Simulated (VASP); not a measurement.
Wanted: the native input for a VASP 6.6.1 run.

| Quantity | Value |
| --- | --- |
| Task | single point |
| Functional | PBE |
| Dispersion | TS |
| Potentials or basis | VASP PAW PBE potentials, release 64 (Cu, C) |
| Cutoff | 520 eV |
| k mesh | 12 × 12 × 1 |
| Occupations | fermi-dirac, width 0.05 eV |
| Spin | no spin polarisation |
| Further INCAR settings | ALGO = Normal; EDIFF = 1e-07; NBANDS = 40 |

The structure of Cu5C2 lies in POSCAR:

```
Cu5C2
1.0
    2.5560000000      0.0000000000      0.0000000000
   -1.2780000000      2.2135609321      0.0000000000
    0.0000000000      0.0000000000     24.4480000000
Cu C
5 2
Direct
    0.0000000000      0.0000000000      0.2658704188
    0.3333333333      0.6666666667      0.3512352749
    0.6666666667      0.3333333333      0.4366001309
    0.0000000000      0.0000000000      0.5219649869
    0.3333333333      0.6666666667      0.6073298429
    0.3333333333      0.6666666667      0.7341295812
    0.6666666667      0.3333333333      0.7341295812
```

The cell was built by a generator and needn't be a form met in nature.

The input as run:

INCAR

```
SYSTEM = Cu5C2
PREC = Accurate
ENCUT = 520
EDIFF = 1E-7
ISMEAR = -1
SIGMA = 0.05
LREAL = .FALSE.
LASPH = .TRUE.
NELM = 60
ALGO = Normal
ISIF = 2
LWAVE = .FALSE.
LCHARG = .FALSE.
GGA = PE
IVDW = 2
NBANDS = 40
```

KPOINTS

```
regular mesh
0
G
  12 12 1
  0 0 0
```

Potentials or basis: VASP PAW PBE potentials, release 64 (Cu, C).

Launch:

```bash
$ cat potpaw_PBE.64/Cu/POTCAR potpaw_PBE.64/C/POTCAR > POTCAR
$ mpirun -np 1 vasp_std > vasp.out
```

It gave:

- Largest force: 0.245 eV/Å
- Band gap on the k mesh: none (metal or under the smearing width)
- Hirshfeld charges: Cu -0.01, +0.01, -0.00; C -0.01 e
- Dispersion energy per atom: -0.358 eV

Caveat: atom-pairwise D2, TS and ULG terms overbind metals.

Wall time 120 s on 1 thread of Intel(R) Xeon(R) 6975P-C (Granite Rapids), with other jobs on the host, peak memory 0.29 GiB.
